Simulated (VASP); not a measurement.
Output of a VASP run:

OUTCAR:
```
 ion  position               nearest neighbor table
   1  0.000  0.000  0.000-   5 3.19   6 3.19   7 3.19   8 3.19   6 3.29   7 3.29   5 3.29   8 3.29
                             3 3.52   4 3.52   3 3.52   4 3.52
   2  0.500  0.500  0.000-   5 3.19   6 3.19   7 3.19   8 3.19   6 3.29   7 3.29   5 3.29   8 3.29
                             3 3.52   4 3.52   4 3.52   3 3.52
   3  0.000  0.500  0.207-   5 2.08   8 2.08   1 3.52   2 3.52   1 3.52   2 3.52
   4  0.500  0.000  0.793-   6 2.08   7 2.08   1 3.52   2 3.52   2 3.52   1 3.52
   5  0.181  0.319  0.481-   3 2.08   2 3.19   1 3.19   2 3.29   1 3.29
   6  0.681  0.181  0.519-   4 2.08   2 3.19   1 3.19   1 3.29   2 3.29
   7  0.319  0.819  0.519-   4 2.08   2 3.19   1 3.19   1 3.29   2 3.29
   8  0.819  0.681  0.481-   3 2.08   2 3.19   1 3.19   2 3.29   1 3.29
  LATTYP: Found a simple tetragonal cell.
 ALAT       =     6.8262955966
 C/A-ratio  =     0.6038483761
 Subroutine PRICEL returns:
 Original cell was already a primitive cell.
 Subroutine GETGRP returns: Found  8 space group operations
The static configuration has the point symmetry S_4 .
 The point group associated with its full space group is D_2d.
The dynamic configuration has the point symmetry S_4 .
 Subroutine INISYM returns: Found  8 space group operations
 Subroutine IBZKPT returns following result:
 Found     24 irreducible k-points:

 Following reciprocal coordinates:
            Coordinates               Weight
  0.000000  0.000000  0.000000      1.000000
  0.250000  0.000000  0.000000      4.000000
  0.500000  0.000000  0.000000      2.000000
  0.250000  0.250000  0.000000      4.000000
  0.500000  0.250000  0.000000      4.000000
  0.500000  0.500000  0.000000      1.000000
  0.000000  0.000000  0.166667      2.000000
  0.250000  0.000000  0.166667      8.000000
  0.500000  0.000000  0.166667      4.000000
  0.250000  0.250000  0.166667      8.000000
  0.500000  0.250000  0.166667      8.000000
  0.500000  0.500000  0.166667      2.000000
  0.000000  0.000000  0.333333      2.000000
  0.250000  0.000000  0.333333      8.000000
  0.500000  0.000000  0.333333      4.000000
  0.250000  0.250000  0.333333      8.000000
  0.500000  0.250000  0.333333      8.000000
  0.500000  0.500000  0.333333      2.000000
  0.000000  0.000000  0.500000      1.000000
  0.250000  0.000000  0.500000      4.000000
  0.500000  0.000000  0.500000      2.000000
  0.250000  0.250000  0.500000      4.000000
  0.500000  0.250000  0.500000      4.000000
  0.500000  0.500000  0.500000      1.000000
   k-points           NKPTS =     24   k-points in BZ     NKDIM =     24   number of bands    NBANDS=     33
   number of dos      NEDOS =    601   number of ions     NIONS =      8
   total plane-waves  NPLWV =  64512
   dimension x,y,z NGX =    48 NGY =   48 NGZ =   28
   dimension x,y,z NGXF=    96 NGYF=   96 NGZF=   56
   ions per type =               2   6
   PREC   = accura    normal or accurate (medium, high low for compatibility)
   ISTART =      0    job   : 0-new  1-cont  2-samecut
   ICHARG =      2    charge: 1-file 2-atom 10-const
   ISPIN  =      1    spin polarized calculation?
   LNONCOLLINEAR =      F non collinear calculations
   LSORBIT =      F    spin-orbit coupling
   INIWAV =      1    electr: 0-lowe 1-rand  2-diag
   ENCUT  =  400.0 eV  29.40 Ry    5.42 a.u.  11.13 11.13  6.72*2*pi/ulx,y,z
   NELM   =    100;   NELMIN=  2; NELMDL= -5     # of ELM steps
   EDIFF  = 0.1E-06   stopping-criterion for ELM
   LREAL  =      F    real-space projection
   NLSPLINE    = F    spline interpolate recip. space projectors
   LMAXMIX     =    4 max onsite mixed and CHGCAR
   VOSKOWN=      0    Vosko Wilk Nusair interpolation
   EDIFFG = 0.1E-05   stopping-criterion for IOM
   NSW    =      0    number of steps for IOM
   NBLOCK =      1;   KBLOCK =      1    inner block; outer block
   IBRION =     -1    ionic relax: 0-MD 1-quasi-New 2-CG
   NFREE  =      0    steps in history (QN), initial steepest desc. (CG)
   ISIF   =      2    stress and relaxation
   ISYM   =      2    0-nonsym 1-usesym 2-fastsym
   TEIN   =    0.0    initial temperature
   TEBEG  =    0.0;   TEEND  =   0.0 temperature during run
   SMASS  =  -3.00    Nose mass-parameter (am)
...
```

### OSZICAR
```
       N       E                     dE             d eps       ncg     rms          rms(c)
DAV:   1     0.321882426417E+03    0.32188E+03   -0.21923E+04  1584   0.122E+03
DAV:   2    -0.164453842175E+02   -0.33833E+03   -0.33408E+03  2369   0.240E+02
DAV:   3    -0.398857851395E+02   -0.23440E+02   -0.23353E+02  2069   0.687E+01
DAV:   4    -0.404421819706E+02   -0.55640E+00   -0.55560E+00  2392   0.110E+01
DAV:   5    -0.404521006685E+02   -0.99187E-02   -0.99151E-02  2071   0.136E+00    0.207E+01
DAV:   6    -0.397204882395E+02    0.73161E+00   -0.14305E+00  2159   0.561E+00    0.131E+01
DAV:   7    -0.396374002100E+02    0.83088E-01   -0.93015E-01  2016   0.414E+00    0.210E+00
DAV:   8    -0.396246641265E+02    0.12736E-01   -0.76562E-02  1856   0.141E+00    0.832E-01
DAV:   9    -0.396247759436E+02   -0.11182E-03   -0.22171E-02  1895   0.580E-01    0.270E-01
DAV:  10    -0.396247734733E+02    0.24703E-05   -0.16716E-03  2216   0.208E-01    0.138E-01
DAV:  11    -0.396248216654E+02   -0.48192E-04   -0.35147E-04  1950   0.962E-02    0.770E-02
DAV:  12    -0.396248385677E+02   -0.16902E-04   -0.10939E-04  1976   0.468E-02    0.545E-02
DAV:  13    -0.396248433747E+02   -0.48070E-05   -0.10524E-05  1998   0.149E-02    0.264E-02
DAV:  14    -0.396248435239E+02   -0.14924E-06   -0.10058E-06  1872   0.514E-03    0.148E-02
DAV:  15    -0.396248430993E+02    0.42460E-06   -0.19124E-06  1815   0.534E-03    0.463E-03
DAV:  16    -0.396248430839E+02    0.15427E-07   -0.26912E-07  1509   0.226E-03
   1 F= -.39624843E+02 E0= -.39624843E+02  d E =0.000000E+00
```

**OUTCAR**
```
------------------------ aborting loop because EDIFF is reached ----------------------------------------
  FORCE on cell =-STRESS in cart. coord.  units (eV):
  Direction    XX          YY          ZZ          XY          YZ          ZX
  --------------------------------------------------------------------------------------
  Total        0.0426371      0.0426371      0.1056988      0.0000000      0.0000000      0.0000000
  in kB        0.3556433      0.3556433      0.8816527      0.0000000      0.0000000      0.0000000
  external PRESSURE =       0.5309798 kB  Pullay stress =       0.0000000 kB
  volume of cell :      192.08
      direct lattice vectors                 reciprocal lattice vectors
     6.826295597  0.000000000  0.000000000     0.146492338  0.000000000  0.000000000
     0.000000000  6.826295597  0.000000000     0.000000000  0.146492338  0.000000000
     0.000000000  0.000000000  4.122047511     0.000000000  0.000000000  0.242597883
 POSITION                                       TOTAL-FORCE (eV/Angst)
 -----------------------------------------------------------------------------------
      0.00000      0.00000      0.00000         0.000000      0.000000     -0.000000
      3.41315      3.41315      0.00000        -0.000000      0.000000     -0.000000
      0.00000      3.41315      0.85447        -0.000000      0.000000      0.001661
      3.41315      0.00000      3.26758         0.000000      0.000000     -0.001661
      1.23334      2.17981      1.98185         0.003348     -0.003348      0.019916
      4.64649      1.23334      2.14020         0.003348      0.003348     -0.019916
      2.17981      5.59295      2.14020        -0.003348     -0.003348     -0.019916
      5.59295      4.64649      1.98185        -0.003348      0.003348      0.019916
 -----------------------------------------------------------------------------------
    total drift:                               -0.000000     -0.000000     -0.000000
  FREE ENERGIE OF THE ION-ELECTRON SYSTEM (eV)
  ---------------------------------------------------
  free  energy   TOTEN  =       -39.6248430839 eV

  energy  without entropy=      -39.6248430839  energy(sigma->0) =      -39.62484308

 total charge

# of ion       s       p       d       tot
------------------------------------------
    1        1.998   5.594   0.305   7.897
    2        1.998   5.594   0.305   7.897
    3        1.358   2.235   0.000   3.593
    4        1.358   2.235   0.000   3.593
    5        1.344   2.336   0.000   3.680
    6        1.344   2.336   0.000   3.680
    7        1.344   2.336   0.000   3.680
    8        1.344   2.336   0.000   3.680
--------------------------------------------------
tot         12.089  25.001   0.610  37.701

 Electric field gradients after diagonalization (V/A^2)
 (convention: |V_zz| > |V_xx| > |V_yy|)
----------------------------------------------------------------------
 ion       V_xx      V_yy      V_zz     asymmetry (V_yy - V_xx)/ V_zz
----------------------------------------------------------------------
   1      16.646    16.646   -33.292       0.000
   2      16.646    16.646   -33.292       0.000
   3     190.976    47.889  -238.865       0.599
   4     190.976    47.889  -238.865       0.599
   5    -136.552  -104.243   240.795       0.134
   6    -136.552  -104.243   240.795       0.134
   7    -136.552  -104.243   240.795       0.134
   8    -136.552  -104.243   240.795       0.134
```
(Selected blocks of OUTCAR.)

**POSCAR**
```
BaS3
1
    6.8262955966     0.0000000000     0.0000000000
    0.0000000000     6.8262955966     0.0000000000
    0.0000000000     0.0000000000     4.1220475110
Ba S
2 6
Direct
  0.0000000000   1.0000000000   0.0000000000
  0.5000000000   0.5000000000   1.0000000000
  0.0000000000   0.5000000000   0.2072923255
  0.5000000000   1.0000000000   0.7927076745
  0.1806750358   0.3193249642   0.4807916992
  0.6806750358   0.1806750358   0.5192083008
  0.3193249642   0.8193249642   0.5192083008
  0.8193249642   0.6806750358   0.4807916992
```

### Question
Write an INCAR and KPOINTS that could have produced this output.

### Answer
One answer among several that fit: the input of the run itself, PBEsol GGA, plane waves, VASP's PBE PAW potentials (set 64).

**KPOINTS**
```
Automatic mesh
0
Gamma
4 4 6
0 0 0
```

### INCAR
```
ALGO=Normal
EDIFF=1E-7
ENCUT=400
GGA=PS
ISIF=2
ISMEAR=-5
LASPH=.True.
LCHARG=.True.
LEFG=.True.
LMAXMIX=4
LORBIT=11
LREAL=.False.
LWAVE=.False.
NEDOS=601
NELM=100
PREC=Accurate
SYSTEM=BaS3
```

POTCAR, in this order: Ba_sv S (PBE.64 set). Program: vasp_std.

The compound is BaS3 in the sg113 structure. It was relaxed first.
